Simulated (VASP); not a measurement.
Method: PBE GGA, VASP's PBE PAW potentials (set 64) (plane waves; VASP).

The input files of a VASP run:

**INCAR**
```
SYSTEM = Ba
PREC = Accurate
ENCUT = 400
EDIFF = 1E-6
NELM = 100
ALGO = Normal
LREAL = .FALSE.
LASPH = .TRUE.
ISMEAR = 1
SIGMA = 0.1
GGA = PE
LMAXMIX = 4
LWAVE = .FALSE.
LCHARG = .FALSE.
ISIF = 2
KSPACING = 0.35
KGAMMA = .TRUE.
```

File POSCAR:
```
Ba
1
   -2.5579860000     2.4435340000     2.5203420000
    2.5579860000    -2.4435340000     2.5203420000
    2.5579860000     2.4435340000    -2.5203420000
Ba
1
Direct
  0.0000000000   0.0000000000   0.0000000000
```

POTCAR, in this order: Ba_sv (PBE.64 set). Program: vasp_std.

Gaps are read on the run's mesh, which can miss a band edge. Unless said otherwise, spin-orbit coupling is left out, though it shifts the bands of the heavy elements here.

Problem. What does the run give for the energy per atom (σ→0), band gap (on the k-mesh)?

Solution. 
| Property | Value |
|---|---|
| energy per atom (σ→0) | -1.906 eV/atom |
| band gap (on the k-mesh) | none (metal, semimetal or under 0.01 eV) |

### OSZICAR
```
...
DAV:   5    -0.190554542578E+01   -0.56961E-03   -0.56955E-03  2294   0.288E-01    0.164E+00
DAV:   6    -0.190543614956E+01    0.10928E-03   -0.26585E-03  2285   0.604E-01    0.977E-01
DAV:   7    -0.190604712793E+01   -0.61098E-03   -0.63282E-03  1825   0.968E-01    0.431E-02
DAV:   8    -0.190623729849E+01   -0.19017E-03   -0.36812E-04  2729   0.123E-01    0.283E-02
DAV:   9    -0.190624527154E+01   -0.79731E-05   -0.79053E-06  2059   0.290E-02    0.781E-03
DAV:  10    -0.190624677312E+01   -0.15016E-05   -0.49677E-06  2266   0.162E-02    0.201E-03
DAV:  11    -0.190624670167E+01    0.71443E-07   -0.40302E-07  1041   0.720E-03
   1 F= -.19062467E+01 E0= -.19061819E+01  d E =-.194473E-03
```

The compound is Ba in the bcc structure. The cell was not relaxed at this level and is strained from cubic to orthorhombic (Immm). The run is one of a series of settings (KGAMMA = .TRUE., KSPACING = 0.35, KPOINTS file removed against the base run), some of them coarse on purpose.
